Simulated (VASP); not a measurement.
The input files of a VASP run:

POSCAR:
```
NbN
1
    0.0000000000     2.2389000000     2.2389000000
    2.2389000000     0.0000000000     2.2389000000
    2.2389000000     2.2389000000     0.0000000000
Nb N
1 1
Cartesian
  0.0000000000   0.0000000000   0.0000000000
  0.5000000000   0.5000000000   0.5000000000
```

### INCAR
```
SYSTEM = NbN
PREC = Accurate
ENCUT = 520
EDIFF = 1E-6
NELM = 100
ALGO = Normal
LREAL = .FALSE.
LASPH = .TRUE.
ISMEAR = 1
SIGMA = 0.1
GGA = PE
LMAXMIX = 4
LWAVE = .FALSE.
LCHARG = .FALSE.
ISIF = 2
```

KPOINTS:
```
Automatic mesh
0
Gamma
11 11 11
0 0 0
```

POTCAR, in this order: Nb_sv N (PBE.64 set). Program: vasp_std.

Output

### standard output
```
 POSCAR found type information on POSCAR NbN
 POSCAR found :  2 types and       2 ions
 Reading from existing POTCAR
 Reading from existing POTCAR
 LDA part: xc-table for (Slater+PW92), standard interpolation

 -----------------------------------------------------------------------------
|                                                                             |
|           W    W    AA    RRRRR   N    N  II  N    N   GGGG   !!!           |
|           W    W   A  A   R    R  NN   N  II  NN   N  G    G  !!!           |
|           W    W  A    A  R    R  N N  N  II  N N  N  G       !!!           |
|           W WW W  AAAAAA  RRRRR   N  N N  II  N  N N  G  GGG   !            |
|           WW  WW  A    A  R   R   N   NN  II  N   NN  G    G                |
|           W    W  A    A  R    R  N    N  II  N    N   GGGG   !!!           |
|                                                                             |
|     The distance between some ions is very small. Please check the          |
|     nearest-neighbor list in the OUTCAR file.                               |
|     I HOPE YOU KNOW WHAT YOU ARE DOING!                                     |
|                                                                             |
 -----------------------------------------------------------------------------

 POSCAR, INCAR and KPOINTS ok, starting setup
 WAVECAR not read
 entering main loop
       N       E                     dE             d eps       ncg     rms          rms(c)
DAV:   1     0.305463183497E+03    0.30546E+03   -0.11366E+04  3820   0.148E+03
DAV:   2     0.813702165815E+02   -0.22409E+03   -0.21449E+03  4113   0.564E+02
DAV:   3     0.649517392178E+02   -0.16418E+02   -0.15926E+02  5356   0.137E+02
DAV:   4     0.639673932472E+02   -0.98435E+00   -0.98264E+00  5843   0.339E+01
DAV:   5     0.639492830661E+02   -0.18110E-01   -0.18107E-01  5385   0.387E+00    0.854E+01
DAV:   6     0.723153118366E+02    0.83660E+01   -0.14886E+01  5131   0.644E+01    0.296E+01
DAV:   7     0.722846630787E+02   -0.30649E-01   -0.92205E+00  5222   0.367E+01    0.602E+00
DAV:   8     0.721980414234E+02   -0.86622E-01   -0.75912E-01  4501   0.140E+01    0.347E+00
DAV:   9     0.721079596555E+02   -0.90082E-01   -0.23566E-01  6977   0.534E+00    0.160E+00
DAV:  10     0.721096005105E+02    0.16409E-02   -0.29086E-02  4963   0.267E+00    0.805E-01
DAV:  11     0.721095698755E+02   -0.30635E-04   -0.65197E-03  4924   0.122E+00    0.213E-01
DAV:  12     0.721095703748E+02    0.49933E-06   -0.64282E-04  5814   0.311E-01    0.198E-01
DAV:  13     0.721095533920E+02   -0.16983E-04   -0.18394E-04  5932   0.244E-01    0.331E-02
DAV:  14     0.721095503883E+02   -0.30037E-05   -0.21135E-05  4891   0.680E-02    0.131E-02
DAV:  15     0.721095504518E+02    0.63429E-07   -0.34495E-06  5202   0.224E-02
   1 F= 0.72109550E+02 E0= 0.72109724E+02  d E =-.521378E-03
```

File OUTCAR:
```
------------------------ aborting loop because EDIFF is reached ----------------------------------------
  FORCE on cell =-STRESS in cart. coord.  units (eV):
  Direction    XX          YY          ZZ          XY          YZ          ZX
  --------------------------------------------------------------------------------------
  Total      128.1801963    128.1801963    128.1801963    128.4683037    128.4683037    128.4683037
  in kB     9149.5014458   9149.5014458   9149.5014458   9170.0665457   9170.0665457   9170.0665457
  external PRESSURE =    9149.5014458 kB  Pullay stress =       0.0000000 kB
  volume of cell :       22.45
      direct lattice vectors                 reciprocal lattice vectors
     0.000000000  2.238900000  2.238900000    -0.223323954  0.223323954  0.223323954
     2.238900000  0.000000000  2.238900000     0.223323954 -0.223323954  0.223323954
     2.238900000  2.238900000  0.000000000     0.223323954  0.223323954 -0.223323954
  FREE ENERGIE OF THE ION-ELECTRON SYSTEM (eV)
  ---------------------------------------------------
  free  energy   TOTEN  =        72.1095504518 eV

  energy  without entropy=       72.1100718294  energy(sigma->0) =       72.10972424
```
(Selected blocks of OUTCAR.)

Question: From input and log, find the fault in this run and mend it.

Answer: The cause: fractional coordinates stand under the word Cartesian. The run ends without an error. Against the sound run, the energy per atom (σ→0) rises by 46.304 eV/atom; the pressure rises by 926.21 GPa. To mend it, correct POSCAR.
POSCAR:
```
NbN
1
    0.0000000000     2.2389000000     2.2389000000
    2.2389000000     0.0000000000     2.2389000000
    2.2389000000     2.2389000000     0.0000000000
Nb N
1 1
Direct
  0.0000000000   0.0000000000   0.0000000000
  0.5000000000   0.5000000000   0.5000000000
```
The mended run (PBE GGA, plane waves, VASP's PBE PAW potentials (set 64)) converges, and its OSZICAR ends with
```
   1 F= -.20498813E+02 E0= -.20498696E+02  d E =-.351106E-03
```

The compound is NbN in the rock salt structure, the cubic δ form, which competes with hexagonal ones. The cell was not relaxed at this level, atoms are displaced from their ideal sites.
